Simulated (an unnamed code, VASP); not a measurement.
**TaN (TaN strained to the junction's net): VASP beside the unnamed code**

Wanted: the spread between two codes on one cell, functional and k mesh. The cell is generated by rule, not measured, and may not be a known phase. The structure shown is the end of the unnamed-code relaxation below.

Program: the unnamed code. Level of theory: plane waves, with VASP 6.6.1 beside it; PBE with D3(BJ). Results are calculated unless marked as measured.

## (1) The starting structure

It takes space group R-3m (No. 166, trigonal). The conventional cell has a = 3.125 Å, b = 3.125 Å, c = 7.512 Å, α = 90.00°, β = 90.00°, γ = 120.00°. Ta has 6 N at 2.20 Å nearest. N has 6 Ta at 2.20 Å nearest. Farther neighbours and most contacts between anions are not listed.

Structure file:

```cif
data_structure
_symmetry_space_group_name_H-M 'P 1'
_symmetry_Int_Tables_number 1
_cell_length_a 3.1250
_cell_length_b 3.1250
_cell_length_c 7.5116
_cell_angle_alpha 90.000
_cell_angle_beta 90.000
_cell_angle_gamma 120.000
_cell_volume 63.53
loop_
_atom_site_label
_atom_site_type_symbol
_atom_site_fract_x
_atom_site_fract_y
_atom_site_fract_z
_atom_site_occupancy
Ta1 Ta 0.00000 0.00000 0.00000 1
Ta2 Ta 0.66667 0.33333 0.33333 1
Ta3 Ta 0.33333 0.66667 0.66667 1
N4 N 0.33333 0.66667 0.16667 1
N5 N 0.00000 0.00000 0.50000 1
N6 N 0.66667 0.33333 0.83333 1
```

## (2) the unnamed code: relaxation, PBE with D3(BJ)

The unnamed code runs on its default PAW (the set named soft_2) files.

This run makes the geometry at which the two programs are then compared.

Contents of input.yaml:

```yaml
crystal:
  lattice:
    - [3.125, 0.0, 0.0]
    - [-1.5625, 2.7063293868, 0.0]
    - [0.0, 0.0, 7.6563709557]
  atoms:
    - { symbol: Ta, position: [0.0, 0.0, 0.0] }
    - { symbol: "N", position: [0.3333333333, 0.6666666667, 0.1666666667] }
    - { symbol: Ta, position: [0.6666666667, 0.3333333333, 0.3333333333] }
    - { symbol: "N", position: [0.0, 0.0, 0.5] }
    - { symbol: Ta, position: [0.3333333333, 0.6666666667, 0.6666666667] }
    - { symbol: "N", position: [0.6666666667, 0.3333333333, 0.8333333333] }
kpoints:
  mp_grid: { grid: [12, 12, 4] }
scf:
  occupations: { method: fermi_dirac, width: 0.1 }
  max_iter: 150
hamiltonian:
  xc: pbe
  dispersion: d3bj
relax:
  f_tol: 0.01
  max_steps: 40
  cell: { fix: [a, b, angles] }
```

On the command line:

```console
$ dft run input.yaml --threads 4 --pin off --max-ram 10240MiB --backend cpu --events-out ev --progress --plain --runs-dir out
```

Numbers of over 12 decimals in the logs are rounded to 6 here.

Output:

```text
Engine: dft, aarch64-unknown-linux-gnu
Pseudopotentials: kind: paw
Pseudopotential: Ta, paw, valence charge 13, recommended cutoff 420 eV (normal), Ta.paw
Pseudopotential: N, paw, valence charge 5, recommended cutoff 420 eV (normal), N.paw
Functional definition: PBE
  parameter kappa = 0.804
  parameter beta = 0.066725
  exchange = pbe_x(kappa = kappa, mu = beta*pi^2/3)
  correlation = pbe_c(beta = beta)
Crystal: 6 atoms, lattice volume = 64.752 Å³
Basis set: ecut = 420 eV, 1249 PW (Γ), exchange–correlation on 48×48×108 points (8 copies of the dense FFT grid, shifted against one another)
Bands: 33, of which v1, the nominal top of the filled ones, is band 27 counted from 1 (26 counted from 0)
Symmetry: 36 space group operations
Space group: R-3m (ITA 166), of the structure as read, at distance tolerance 4.0e-5 Å
k-points: 69 of 576
Non-local potential: Ta, projectors of the file, l = 0: 3, l = 1: 2, l = 2: 2, l = 3: 1
Non-local potential: N, projectors of the file, l = 0: 2, l = 1: 2, l = 2: 1
PAW form: soft (Blöchl's): semilocal exchange-correlation on the pseudo side does not see the compensation charge
PAW one-centre angular grid: Ta, 590 points (default); XC on 64 Gauss nodes
PAW one-centre angular grid: N, 110 points (default); XC on 64 Gauss nodes
Initial density: superposition of atomic densities (neutral atoms: chi_scale 0, normalization atom), corrected by the library's trained network
Initial wavefunctions: pseudopotential atomic-orbital guess
Functional: x = pbe(κ = 0.804, μ = 0.219515), c = pbe(β = 0.066725)
SCF iter   1: F=—  HF=-30956.587689 eV  |F-HF|=—  |Δ(HF+E_count)|=         —  Δρ=1.76e-3  dr2=9.64e-4  ethr=1.77e-3  ⟨swp⟩=5.5  Hψ=20017  notcnv=0  defer=12
automatic band count: the SCF goes on with 39 bands, as 33 were too few: the levels above may hold too much charge
preconditioner: auto → Kerker (q_TF=auto, 2.647 Å⁻¹)  [metal: Δε(μ)=0.038 eV  Ē_g=10.864 eV  σ=0.100 eV  W_gap=0.09  n_scr=24 (ndim 8)  ℏωp=25.3 eV  f_vac=0.000  D(μ)=2.42/eV (n_scr^D=24)]
SCF iter   2: F=—  HF=-30956.587652 eV  |F-HF|=—  |Δ(HF+E_count)|=   3.73e-5  Δρ=9.58e-4  dr2=2.17e-4  ethr=1.79e-6  ⟨swp⟩=2.1  Hψ=5112  notcnv=0  defer=11
SCF iter   3: F=—  HF=-30956.588012 eV  |F-HF|=—  |Δ(HF+E_count)|=   3.61e-4  Δρ=1.79e-4  dr2=1.54e-5  ethr=4.01e-7  ⟨swp⟩=2.0  Hψ=3438  notcnv=0  defer=11
SCF iter   4: F=—  HF=-30956.588052 eV  |F-HF|=—  |Δ(HF+E_count)|=   3.97e-5  Δρ=5.21e-5  dr2=1.12e-6  ethr=2.85e-8  ⟨swp⟩=2.3  Hψ=3474  notcnv=0  defer=11
iter 5 did not close the SCF: its close was put off for the readings that it lacked (scf_convergence_deferred on its scf_iter line)
SCF iter   5: F=-30956.588052 eV  HF=-30956.588052 eV  |F-HF|=8.72e-9  |Δ(HF+E_count)|=   2.25e-7  Δρ=6.37e-6  dr2=1.29e-8  ethr=2.07e-9  ⟨swp⟩=2.9  Hψ=4742  notcnv=0  defer=11
SCF iter   6: F=-30956.588052 eV  HF=-30956.588052 eV  |F-HF|=1.56e-10  |Δ(HF+E_count)|=   1.07e-8  Δρ=1.04e-6  dr2=2.74e-10  ethr=2.39e-11  ⟨swp⟩=2.0  Hψ=7685  notcnv=0
SCF 1 converged in 6 iterations: F = -30956.588052 eV  dr2 = 2.74e-10
  greatest PAW one-centre occupation: 0.999 electrons in one spin orbital (limit 2), on the Ta atom at site 4 (counted from 0), in its partial waves of l = 0
relax step   1: F+E_penalty+E_count = -30956.58805244 eV  Δ(F+E_penalty+E_count) = +0.000e0 eV  max|allowed force component| = 4.757e-27 eV/Å  Δτ_max = 0.0000 Å  P = -7.736 GPa  Ω = 64.752 Å³  fix = [a, b, alpha, beta, gamma]  reactions: a -7.482, b -7.482 GPa  (6 SCF iters, dr2 threshold 1.00e-7 eV, accepted)
[...]
relax step   5: F+E_penalty+E_count = -30956.62046293 eV  Δ(F+E_penalty+E_count) = +3.073e-3 eV  max|allowed force component| = 8.952e-28 eV/Å  Δτ_max = 0.0000 Å  P = -1.624 GPa  Ω = 63.550 Å³  fix = [a, b, alpha, beta, gamma]  reactions: a -2.356, b -2.356 GPa  stress off target by 1.59e-1 GPa on what of the cell is left free  SCF on the basis re-selected at this cell (its energy is not comparable with the rows above)  (8 SCF iters)
[...]
relax step   6: F+E_penalty+E_count = -30956.62054173 eV  Δ(F+E_penalty+E_count) = -7.881e-5 eV  max|allowed force component| = 1.973e-27 eV/Å  Δτ_max = 0.0000 Å  P = -1.506 GPa  Ω = 63.528 Å³  energy of the carried Pulay correction = +6.808e-5 eV  fix = [a, b, alpha, beta, gamma]  reactions: a -2.260, b -2.260 GPa  (6 SCF iters, dr2 threshold 6.32e-8 eV, accepted)
[...]
relax step   7: F+E_penalty+E_count = -30956.62051646 eV  Δ(F+E_penalty+E_count) = +2.527e-5 eV  max|allowed force component| = 5.972e-28 eV/Å  Δτ_max = 0.0000 Å  P = -1.507 GPa  Ω = 63.528 Å³  fix = [a, b, alpha, beta, gamma]  reactions: a -2.260, b -2.260 GPa  stress off target by 1.70e-3 GPa on what of the cell is left free  SCF on the basis re-selected at this cell (its energy is not comparable with the rows above)  (7 SCF iters)
basis re-selected at this cell: Δ(F+E_penalty+E_count) = +2.527e-5 eV, ΔP = -0.001 GPa vs the last step (what re-selecting the basis moved, of the pressure what is left beyond the Pulay correction that the steps carried, after the strain that the cell walked since its last selection, with what the two solves' SCF thresholds leave and, on support functions, any second-order correction that the steps lacked; it is no m [...]
SCF converged after 7 iterations
Free energy (F): -30956.620516 eV
Harris-Foulkes:  -30956.620516 eV  (|F-HF|=1.82e-11)
Internal energy: -30956.543586 eV  (E = F + TS)
E sigma→0 (E₀):  -30956.582051 eV
Entropy (-TS):   -0.076931 eV (-12.822 meV/atom)
Fermi energy:    21.799407 eV
--- Per-component energies (eV) ---
  E_band       = -127.685677
  E_kinetic    = 1505.197583
  E_local      = -1741.100246  (includes V_loc(G=0)·N_el)
  E_nonlocal   = 180.239619
  E_hartree    = 587.654844
  E_xc         = -841.044138
  E_vxc        = -848.831638  (∫ρ·V_xc dr)
  E_paw        = -25573.290589  (= ΣΔE_a)
  E_vpaw       = -398.501294  (= ΣTr[D̂ρ^β])
  E_aug_tail   = 0.000611  (compensation charges beyond the density's cutoff)
  E_ewald      = -5071.353947
  E_disp       = -2.847323  (pairwise vdW)
  E_smearing   = -0.076931  (= −TS)
  E_closure    = -0.000000  (closes the sum)
  Σ components = -30956.620516   (vs F -30956.620516, Δ=0.00e0)
--- Forces (eV/Å), atoms counted from 1 ---
  atom   1  Ta    -0.00000000     0.00000000     0.00000000
  atom   2  N     -0.00000000     0.00000000     0.00000000
  atom   3  Ta    -0.00000000     0.00000000     0.00000000
  atom   4  N      0.00000000     0.00000000     0.00000000
  atom   5  Ta    -0.00000000     0.00000000     0.00000000
  atom   6  N     -0.00000000     0.00000000    -0.00000000
  max |Σ_I F_I| component: 1.43e-27 eV/Å
--- Stress (GPa, compression-positive) ---
       -2.259880       0.000000      -0.000000
        0.000000      -2.259880       0.000000
        0.000000       0.000000      -0.001695
  P = ⅓ Tr σ = -1.5072 GPa (-15.072 kbar)
--- Relaxed structure (5 steps of the walk, 5 accepted, 2 SCFs on fresh bases) ---
  F+E_penalty+E_count = -30956.62051646 eV   max|allowed force component| = 5.972e-28 eV/Å   (the final SCF, on the basis selected at the relaxed cell)
  cell:  # Å, volume = 63.5280 Å³
    - [3.125000, 0, 0]
    - [-1.562500, 2.706329, 0]
    - [0, 0, 7.511632]
  atoms:
    - { symbol: Ta, position: [0, 0, 0] }
    - { symbol: N, position: [0.333333, 0.666667, 0.166667] }
    - { symbol: Ta, position: [0.666667, 0.333333, 0.333333] }
    - { symbol: N, position: [0, 0, 0.5] }
    - { symbol: Ta, position: [0.333333, 0.666667, 0.666667] }
    - { symbol: N, position: [0.666667, 0.333333, 0.833333] }
```

The job ended after 16 s (4 threads of Arm Neoverse V1, shared host; peak memory 0.47 GiB).

## (3) VASP: single point, PBE with D3(BJ)

The same cell, functional, mesh and smearing now go to VASP, with its own data sets.

Lines of VASP's logs that name or quote its potential files are left out.

Contents of INCAR:

```
SYSTEM = TaN
PREC = Accurate
ENCUT = 600
EDIFF = 1E-06
NELM = 120
ISMEAR = -1
SIGMA = 0.1
LREAL = .FALSE.
ALGO = Normal
GGA = PE
IVDW = 12
NBANDS = 30
LASPH = .TRUE.
LORBIT = 11
LWAVE = .FALSE.
LCHARG = .FALSE.
ISIF = 2
GGA_COMPAT = .FALSE.
KPAR = 2
```

Contents of POSCAR:

```
TaN
1.0
    3.1250000000      0.0000000000      0.0000000000
   -1.5625000000      2.7063293868      0.0000000000
    0.0000000000      0.0000000000      7.5116322998
Ta N
3 3
Direct
    0.0000000000      0.0000000000      0.0000000000
    0.6666666667      0.3333333333      0.3333333333
    0.3333333333      0.6666666667      0.6666666667
    0.3333333333      0.6666666667      0.1666666667
    0.0000000000      0.0000000000      0.5000000000
    0.6666666667      0.3333333333      0.8333333333
```

Contents of KPOINTS:

```
Automatic mesh
0
Gamma
12 12 4
0 0 0
```

Potentials, in the order of the species: Ta_pv and N (PBE family, release 64).

On the command line:

```console
$ mpirun -np 2 vasp_std
```

Output:

```text
[banner, memory and clock lines left out]
running    2 mpi-ranks, on    1 nodes
 distrk:  each k-point on    1 cores,    2 groups
 distr:  one band on    1 cores,    1 groups

 POSCAR found type information on POSCAR TaN
 POSCAR found :  2 types and       6 ions
 LDA part: xc-table for (Slater+PW92), standard interpolation
 POSCAR, INCAR and KPOINTS ok, starting setup
 FFT: planning ... GRIDC
 FFT: planning ... GRID_SOFT
 FFT: planning ... GRID
 WAVECAR not read
 entering main loop
       N       E                     dE             d eps       ncg     rms          rms(c)
DAV:   1     0.484808549171E+03    0.48481E+03   -0.28860E+04  4140   0.189E+03
DAV:   2    -0.415559327935E+02   -0.52636E+03   -0.50922E+03  4700   0.523E+02
DAV:   3    -0.736786418564E+02   -0.32123E+02   -0.31176E+02  5150   0.122E+02
DAV:   4    -0.745622318616E+02   -0.88359E+00   -0.84763E+00  5404   0.173E+01
DAV:   5    -0.745825737853E+02   -0.20342E-01   -0.20227E-01  5214   0.190E+00    0.420E+01
DAV:   6    -0.657544576935E+02    0.88281E+01   -0.51736E+01  5208   0.407E+01    0.188E+01
DAV:   7    -0.655597130282E+02    0.19474E+00   -0.23561E+00  4944   0.878E+00    0.951E+00
DAV:   8    -0.655111479914E+02    0.48565E-01   -0.23862E-01  4954   0.335E+00    0.766E-01
DAV:   9    -0.655009196377E+02    0.10228E-01   -0.54758E-02  5100   0.112E+00    0.214E-01
DAV:  10    -0.655009853731E+02   -0.65735E-04   -0.45859E-03  5268   0.512E-01    0.102E-01
DAV:  11    -0.655007633597E+02    0.22201E-03   -0.76530E-04  5186   0.162E-01    0.246E-02
DAV:  12    -0.655007601793E+02    0.31804E-05   -0.10087E-04  5426   0.558E-02    0.528E-03
DAV:  13    -0.655007597954E+02    0.38393E-06   -0.32336E-06  4356   0.103E-02
   1 F= -.68347214E+02 E0= -.68308663E+02  d E =-.771010E-01
```

OUTCAR, selected parts (step 3):

```text
ion  position               nearest neighbor table
   1  0.000  0.000  0.000-   4 2.20   6 2.20   4 2.20   6 2.20   6 2.20   4 2.20   2 3.09   3 3.09
                             3 3.09   2 3.09   3 3.09   2 3.09
   2  0.667  0.333  0.333-   4 2.20   4 2.20   5 2.20   4 2.20   5 2.20   5 2.20   1 3.09   1 3.09
                             1 3.09   3 3.09   3 3.09   3 3.09
   3  0.333  0.667  0.667-   6 2.20   6 2.20   5 2.20   6 2.20   5 2.20   5 2.20   1 3.09   1 3.09
                             1 3.09   2 3.09   2 3.09   2 3.09
   4  0.333  0.667  0.167-   2 2.20   2 2.20   1 2.20   2 2.20   1 2.20   1 2.20
   5  0.000  0.000  0.500-   2 2.20   3 2.20   3 2.20   2 2.20   2 2.20   3 2.20
   6  0.667  0.333  0.833-   3 2.20   3 2.20   1 2.20   3 2.20   1 2.20   1 2.20

  LATTYP: Found a hexagonal cell.
 ALAT       =     3.1250000000
 C/A-ratio  =     2.4037223359

 Subroutine GETGRP returns: Found 12 space group operations
 (whereof 12 operations were pure point group operations)

The static configuration has the point symmetry D_3d.

 Found     69 irreducible k-points:

   k-points           NKPTS =     69   k-points in BZ     NKDIM =     69   number of bands    NBANDS=     30

   dimension x,y,z NGX =    28 NGY =   28 NGZ =   60
   dimension x,y,z NGXF=    56 NGYF=   56 NGZF=  120

   ENCUT  =  600.0 eV  44.10 Ry    6.64 a.u.   6.24  6.24 15.00*2*pi/ulx,y,z

   NELECT =      48.0000    total number of electrons

 k-points in reciprocal lattice and weights: Automatic mesh
   0.00000000  0.00000000  0.00000000       0.002
   0.08333333  0.00000000  0.00000000       0.010
   0.16666667 -0.00000000  0.00000000       0.010
   0.25000000  0.00000000  0.00000000       0.010
   0.33333333 -0.00000000  0.00000000       0.010
   0.41666667  0.00000000  0.00000000       0.010
   0.50000000  0.00000000  0.00000000       0.005
   0.08333333  0.08333333  0.00000000       0.010
   0.16666667  0.08333333  0.00000000       0.021
[...]
0.33333333  0.25000000  0.50000000       0.021
   0.33333333  0.33333333  0.50000000       0.003

 average (electrostatic) potential at core
       1 -34.7742       2 -34.7742       3 -34.7742       4 -61.2052       5 -61.2052
       6 -61.2052

 E-fermi :   9.5866

 k-point     1 :       0.0000    0.0000    0.0000
  band No.  band energies     occupation
    ...
     24       7.6707      2.00000
     25       9.6304      0.78460
     26       9.6304      0.78459
     27       9.6641      0.63105
     28       9.6641      0.63105
     29      10.2287      0.00325
     30      10.2287      0.00325

 k-point     2 :       0.0833    0.0000    0.0000
  band No.  band energies     occupation
    ...
     22       7.5153      2.00000
     23       7.7697      2.00000
     24       7.9945      2.00000
     25       8.6976      1.99972
     26       9.3681      1.79789
     27       9.7974      0.21671
     28      10.0084      0.02904
     29      10.4101      0.00053
     30      10.7811      0.00001

 k-point     3 :       0.1667   -0.0000    0.0000
  band No.  band energies     occupation
    ...
     23       7.6043      2.00000
     24       8.5485      1.99994
     25       8.7233      1.99964
     26       9.6090      0.88872
     27       9.6875      0.53446
     28      10.9018      0.00000
     29      11.6029      0.00000
     30      11.6723      0.00000

 Edisp (eV)   -2.84645

  Total      -0.59500    -0.59500     0.29854     0.00000    -0.00000     0.00000
  in kB     -15.00580   -15.00580     7.52911     0.00000    -0.00000     0.00000
  external pressure =       -7.49 kB  Pullay stress =        0.00 kB

  energy-cutoff  :      600.00
  volume of cell :       63.53
      direct lattice vectors                 reciprocal lattice vectors
     3.125000000  0.000000000  0.000000000     0.320000000  0.184752086  0.000000000
    -1.562500000  2.706329387  0.000000000     0.000000000  0.369504172  0.000000000
     0.000000000  0.000000000  7.511632300     0.000000000  0.000000000  0.133126857

 POSITION                                       TOTAL-FORCE (eV/Angst)
 -----------------------------------------------------------------------------------
      0.00000      0.00000      0.00000        -0.000000      0.000000      0.000000
      1.56250      0.90211      2.50388         0.000000     -0.000000     -0.000000
     -0.00000      1.80422      5.00775         0.000000      0.000000      0.000000
     -0.00000      1.80422      1.25194        -0.000000      0.000000      0.000000
      0.00000      0.00000      3.75582        -0.000000      0.000000      0.000000
      1.56250      0.90211      6.25969        -0.000000      0.000000     -0.000000
 -----------------------------------------------------------------------------------
    total drift:                               -0.000000      0.000000      0.000000

  FREE ENERGIE OF THE ION-ELECTRON SYSTEM (eV)
  ---------------------------------------------------
  free  energy   TOTEN  =       -68.3472135634 eV

  energy  without entropy=      -68.2701125443  energy(sigma->0) =      -68.30866305

 total charge
# of ion       s       p       d       tot
------------------------------------------
    1        0.275   6.223   2.455   8.953
    2        0.275   6.223   2.455   8.953
    3        0.275   6.223   2.455   8.953
    4        1.227   2.536   0.000   3.763
    5        1.227   2.536   0.000   3.763
    6        1.227   2.536   0.000   3.763
--------------------------------------------------
tot          4.504  26.279   7.365  38.148

[... 3 further parts left out ...]
```

The run ends at a pressure of -0.75 GPa.

## (4) Comparison

Known differences besides the potentials themselves: the data sets hold 54 valence electrons in the unnamed code (on its default PAW (the set named soft_2) files) and 48 in VASP; the cutoff is 420 eV in the unnamed code and 600 eV in VASP; the unnamed code's pressure holds a Pulay correction, VASP's none. Total energies have different zeros and are not compared.

Both answers:

```tsv
quantity	unnamed code	VASP	difference
pressure (GPa)	-1.51	-0.75	-0.76
```

## (5) What came out

```json
{
 "difference in pressure (single point, PBE with D3(BJ))": "-0.76 GPa"
}
```

What this shows: The difference in pressure is -0.76 GPa (single point, PBE with D3(BJ)), within the 1 GPa picked in this series as the mark of a large difference. The data sets hold unlike numbers of valence electrons (54 in the unnamed code and 48 in VASP), so part of the differences may come from the potentials. Such differences can come from data sets, numerical settings and the points named under the comparisons, not from the functional's error against experiment.

[Lines on the potential files, build, host, timing and source positions are cut from VASP's logs without a mark.]

[Logs are printed without paths, hosts, clocks, repeated set-up lines and the standing remarks that a program may print on its own settings, such as how far it seeks lower states.]

[Hosts, paths, dates, database ids (printed as entryN), source tags and the programs' standing remarks are cut or masked in the printed files.]

[VASP runs that did not converge can be left out without a line of their own.]
